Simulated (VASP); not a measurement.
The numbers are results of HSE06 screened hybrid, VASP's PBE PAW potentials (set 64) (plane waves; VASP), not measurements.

VASP ran on this input.

POSCAR:
```
AlGa31As32
1
   11.5222104212     0.0000000000     0.0000000000
    0.0000000000    11.5222104212     0.0000000000
    0.0000000000     0.0000000000    11.5222104212
Ga As Al
31 32 1
Direct
  0.5000249149   0.0001372116   0.0001706448
  0.7500075461   0.2498471092   0.0003053411
  0.7499765370   0.0000251141   0.2500720725
  0.9999809324   0.9999860990   0.0000154448
  0.2501611651   0.2500671985   0.0001746230
  0.4999194596   0.4999080109   0.0001829826
  0.7499829250   0.7500289286   0.9999967456
  0.2501411871   0.0001884954   0.2501550688
  0.5006265617   0.2507009534   0.2507473589
  0.7499994748   0.5001255521   0.2503009872
  0.4999357600   0.0000615024   0.4999479445
  0.7499005978   0.2502349837   0.4999808813
  0.7499907577   0.9999832208   0.7499598252
  0.9999374175   0.5000222225   0.0002469679
  0.2498795213   0.7501120691   0.0002813725
  0.0000485547   0.2501095695   0.2501061376
  0.2504320365   0.5005157132   0.2504332492
  0.4999705834   0.7500412050   0.2501857265
  0.9998911519   0.0000086788   0.5000783626
  0.2503291578   0.2504209593   0.5005578746
  0.7494368709   0.7494241430   0.5006711928
  0.2499886432   0.0000565572   0.7499978642
  0.4999030824   0.2500690461   0.7501225468
  0.7502384708   0.4997813744   0.7504295420
  0.0000431987   0.7500570813   0.2500522060
  0.0000357011   0.4999534875   0.4999224645
  0.2501518919   0.7500351483   0.4998403499
  0.0001438294   0.2499106110   0.7500022092
  0.2494218664   0.5005156445   0.7506816158
  0.5000884544   0.7500202198   0.7501746384
  0.9998738968   0.7501488236   0.7499576842
  0.6248128394   0.1251651328   0.1252845260
  0.8749378444   0.3750595119   0.1250910872
  0.8749616508   0.1250656906   0.3750806103
  0.1249977081   0.1249919709   0.1249756370
  0.3751366374   0.3749858140   0.1253186431
  0.6249939911   0.6249902969   0.1249838701
  0.8749806181   0.8749814523   0.1249702094
  0.3751011759   0.1253652198   0.3750497482
  0.6246293839   0.3760410882   0.3759936386
  0.8749049814   0.6251295904   0.3752005166
  0.6249798790   0.1250635372   0.6250016111
  0.8750990901   0.3749156487   0.6250232439
  0.8750082371   0.1249781964   0.8749716857
  0.1250454322   0.6248611804   0.1251082620
  0.3750528918   0.8750560937   0.1250412338
  0.1252427882   0.3750191871   0.3750274411
  0.3755439367   0.6248359814   0.3755344163
  0.6251177657   0.8748315505   0.3751613320
  0.1250772486   0.1250293935   0.6248879877
  0.3751037784   0.3757557966   0.6253067500
  0.6244997691   0.6242424396   0.6251928850
  0.8747962985   0.8748694580   0.6248337354
  0.3750502443   0.1249884464   0.8749992182
  0.6249739513   0.3748525031   0.8751422876
  0.8751147421   0.6249218851   0.8750821815
  0.1250147232   0.8750784309   0.3750596455
  0.1248871451   0.6251503052   0.6249018865
  0.3750074666   0.8749503015   0.6250352981
  0.1248364160   0.3749618418   0.8752107063
  0.3750121944   0.6251201240   0.8752218938
  0.6249132444   0.8750781509   0.8750472346
  0.1249934517   0.8749896092   0.8749635604
  0.4995573272   0.5000842375   0.5008350918
```

### KPOINTS
```
Automatic mesh
0
Gamma
1 1 1
0 0 0
```

**INCAR**
```
SYSTEM = AlGa31As32
SIGMA = 0.05   ! width (eV)
LHFCALC = T
LMAXMIX = 4
AEXX = 0.25
ALGO = Normal   ! blocked Davidson
LORBIT = 10
EDIFF = 1E-5
NUPDOWN = 1
PRECFOCK = Fast
ENCUT = 400   ! plane-wave cut-off (eV)
ISIF = 0
NELM = 50
ISMEAR = 0
PREC = Normal
NELMIN = 4
NELECT = 255.0
LWAVE = F
LASPH = T   ! aspherical one-centre terms
HFSCREEN = 0.2   ! 1/Angstrom
ISYM = 0
LCHARG = F
MAGMOM = 64*0.0156
GGA = PE
ISPIN = 2
LREAL = Auto
```

POTCAR, in this order: Ga As Al (PBE.64 set). Program: vasp_gam. Read from the step before: WAVECAR.

Output

**OUTCAR**
```
 ion  position               nearest neighbor table
   1  0.500  0.000  0.000-  46 2.49  32 2.49  54 2.49  62 2.50
   2  0.750  0.250  0.000-  32 2.49  33 2.49  55 2.50  44 2.50
   3  0.750  0.000  0.250-  34 2.49  32 2.50  49 2.50  38 2.50
   4  1.000  1.000  0.000-  38 2.49  35 2.49  44 2.49  63 2.50
   5  0.250  0.250  0.000-  36 2.49  35 2.49  54 2.50  60 2.50
   6  0.500  0.500  0.000-  36 2.49  37 2.49  61 2.50  55 2.50
   7  0.750  0.750  1.000-  38 2.49  37 2.49  62 2.50  56 2.50
   8  0.250  0.000  0.250-  39 2.49  35 2.50  57 2.50  46 2.50
   9  0.501  0.251  0.251-  40 2.49  39 2.50  32 2.50  36 2.50
  10  0.750  0.500  0.250-  41 2.49  40 2.50  37 2.50  33 2.50
  11  0.500  0.000  0.500-  39 2.49  42 2.50  59 2.50  49 2.50
  12  0.750  0.250  0.500-  43 2.49  40 2.50  42 2.50  34 2.50
  13  0.750  1.000  0.750-  44 2.49  53 2.49  42 2.49  62 2.50
  14  1.000  0.500  0.000-  33 2.49  45 2.49  56 2.49  60 2.49
  15  0.250  0.750  0.000-  46 2.49  45 2.49  63 2.50  61 2.50
  16  0.000  0.250  0.250-  47 2.49  33 2.50  34 2.50  35 2.50
  17  0.250  0.501  0.250-  48 2.49  45 2.50  47 2.50  36 2.50
  18  0.500  0.750  0.250-  49 2.49  48 2.49  46 2.50  37 2.50
  19  1.000  0.000  0.500-  34 2.49  53 2.49  50 2.49  57 2.50
  20  0.250  0.250  0.501-  51 2.49  50 2.49  47 2.50  39 2.50
  21  0.749  0.749  0.501-  52 2.49  53 2.49  41 2.50  49 2.50
  22  0.250  0.000  0.750-  50 2.49  54 2.49  63 2.49  59 2.50
  23  0.500  0.250  0.750-  54 2.49  55 2.49  42 2.50  51 2.50
  24  0.750  0.500  0.750-  56 2.49  55 2.49  43 2.50  52 2.50
...
```

File OSZICAR:
```
       N       E                     dE             d eps       ncg     rms          rms(c)
DAV:   1    -0.315163747723E+03   -0.31516E+03   -0.22379E+01   640   0.126E+01    0.149E+01
DAV:   2    -0.315303040470E+03   -0.13929E+00   -0.59770E-01   752   0.120E+00    0.111E+01
DAV:   3    -0.315259557851E+03    0.43483E-01   -0.32563E-02   736   0.322E-01    0.691E+00
DAV:   4    -0.315252143052E+03    0.74148E-02   -0.18057E-02   736   0.228E-01    0.401E+00
DAV:   5    -0.315252809933E+03   -0.66688E-03   -0.96743E-03   720   0.165E-01    0.231E+00
DAV:   6    -0.315250556021E+03    0.22539E-02   -0.27807E-03   736   0.924E-02    0.131E+00
DAV:   7    -0.315249607601E+03    0.94842E-03   -0.69041E-04   696   0.489E-02    0.741E-01
DAV:   8    -0.315249313196E+03    0.29441E-03   -0.21508E-04   712   0.277E-02    0.415E-01
DAV:   9    -0.315249232544E+03    0.80652E-04   -0.71940E-05   688   0.154E-02    0.231E-01
DAV:  10    -0.315249215641E+03    0.16902E-04   -0.27722E-05   408   0.860E-03    0.131E-01
DAV:  11    -0.315249216557E+03   -0.91585E-06   -0.20788E-05   368   0.647E-03
   1 F= -.31524922E+03 E0= -.31524884E+03  d E =-.758126E-03  mag=     1.0000
```

OUTCAR:
```
------------------------ aborting loop because EDIFF is reached ----------------------------------------
  volume of cell :     1529.70
      direct lattice vectors                 reciprocal lattice vectors
    11.522210421  0.000000000  0.000000000     0.086788903  0.000000000  0.000000000
     0.000000000 11.522210421  0.000000000     0.000000000  0.086788903  0.000000000
     0.000000000  0.000000000 11.522210421     0.000000000  0.000000000  0.086788903
  FREE ENERGIE OF THE ION-ELECTRON SYSTEM (eV)
  ---------------------------------------------------
  free  energy   TOTEN  =      -315.2492165573 eV

  energy  without entropy=     -315.2484584312  energy(sigma->0) =     -315.24883749

  exchange ACFDT corr.  =         0.00000000  see jH, gK, PRB 81, 115126

 total charge

# of ion       s       p       d       tot
------------------------------------------
    1        1.083   1.178   0.135   2.395
    2        1.082   1.178   0.134   2.394
    3        1.082   1.177   0.134   2.393
    4        1.082   1.179   0.134   2.395
    5        1.082   1.177   0.134   2.393
    6        1.082   1.179   0.134   2.395
    7        1.082   1.178   0.134   2.394
    8        1.082   1.177   0.134   2.393
    9        1.081   1.177   0.134   2.393
   10        1.081   1.177   0.134   2.392
   11        1.082   1.177   0.134   2.393
   12        1.081   1.177   0.135   2.393
   13        1.082   1.178   0.134   2.394
   14        1.083   1.179   0.135   2.397
   15        1.082   1.179   0.134   2.395
   16        1.082   1.177   0.134   2.393
   17        1.081   1.177   0.134   2.393
   18        1.081   1.177   0.134   2.393
   19        1.083   1.177   0.135   2.395
   20        1.081   1.177   0.134   2.392
   21        1.081   1.177   0.134   2.393
   22        1.082   1.178   0.134   2.394
   23        1.081   1.177   0.134   2.393
   24        1.081   1.177   0.134   2.393
   25        1.082   1.177   0.134   2.393
   26        1.082   1.178   0.134   2.394
   27        1.081   1.178   0.135   2.393
   28        1.082   1.179   0.135   2.395
   29        1.081   1.178   0.134   2.393
   30        1.081   1.178   0.135   2.393
   31        1.082   1.179   0.134   2.395
   32        1.210   1.615   0.025   2.851
   33        1.210   1.615   0.025   2.851
   34        1.210   1.615   0.025   2.851
   35        1.210   1.615   0.025   2.851
   36        1.210   1.615   0.025   2.851
   37        1.210   1.615   0.025   2.851
   38        1.210   1.615   0.025   2.851
   39        1.210   1.615   0.025   2.850
   40        1.206   1.639   0.025   2.870
   41        1.210   1.615   0.025   2.851
   42        1.210   1.615   0.025   2.851
   43        1.210   1.616   0.025   2.851
   44        1.210   1.615   0.025   2.851
   45        1.211   1.615   0.025   2.851
   46        1.211   1.615   0.025   2.851
   47        1.210   1.615   0.025   2.850
   48        1.206   1.639   0.025   2.870
   49        1.210   1.615   0.025   2.851
   50        1.211   1.615   0.025   2.851
   51        1.206   1.639   0.025   2.870
   52        1.206   1.639   0.025   2.870
   53        1.211   1.615   0.025   2.851
   54        1.211   1.615   0.025   2.851
   55        1.210   1.615   0.025   2.851
   56        1.210   1.615   0.025   2.851
   57        1.210   1.615   0.025   2.851
   58        1.210   1.615   0.025   2.851
   59        1.210   1.615   0.025   2.851
   60        1.210   1.616   0.025   2.851
   61        1.210   1.616   0.025   2.851
   62        1.210   1.615   0.025   2.851
   63        1.210   1.615   0.025   2.851
   64        0.448   0.372   0.000   0.820
--------------------------------------------------
tot         72.688  88.666   4.976 166.330

 magnetization (x)

# of ion       s       p       d       tot
------------------------------------------
    1       -0.001   0.002   0.003   0.003
    2       -0.001   0.002   0.003   0.004
    3       -0.001   0.003   0.003   0.004
    4       -0.001   0.002   0.003   0.004
    5       -0.001   0.003   0.003   0.004
    6       -0.001   0.003   0.003   0.004
    7       -0.001   0.003   0.003   0.004
    8       -0.001   0.003   0.003   0.004
    9       -0.001   0.002   0.003   0.004
   10       -0.001   0.003   0.003   0.004
   11       -0.001   0.003   0.003   0.004
   12       -0.001   0.002   0.002   0.003
   13       -0.001   0.002   0.003   0.004
   14       -0.001   0.002   0.003   0.003
   15       -0.001   0.002   0.003   0.004
   16       -0.001   0.003   0.003   0.004
   17       -0.001   0.002   0.003   0.004
   18       -0.001   0.002   0.003   0.004
   19       -0.001   0.002   0.003   0.003
   20       -0.001   0.003   0.003   0.004
   21       -0.001   0.003   0.003   0.004
...
```
(Selected blocks of OUTCAR.)

The cell is charged, with a uniform compensating background. The supercell is sampled at Γ alone, which is coarse: total energies, pressure and levels can be off, energies of defects by several tenths of an eV.

The cell is a supercell with a defect, built from GaAs (zinc blende): Al_Ga, charge +1. Al and Ga have the same valence, and the missing electron leaves a hole in the valence band, spread over all the As atoms, not in a level localised at the defect. The cell's shape comes from a PBE relaxation.
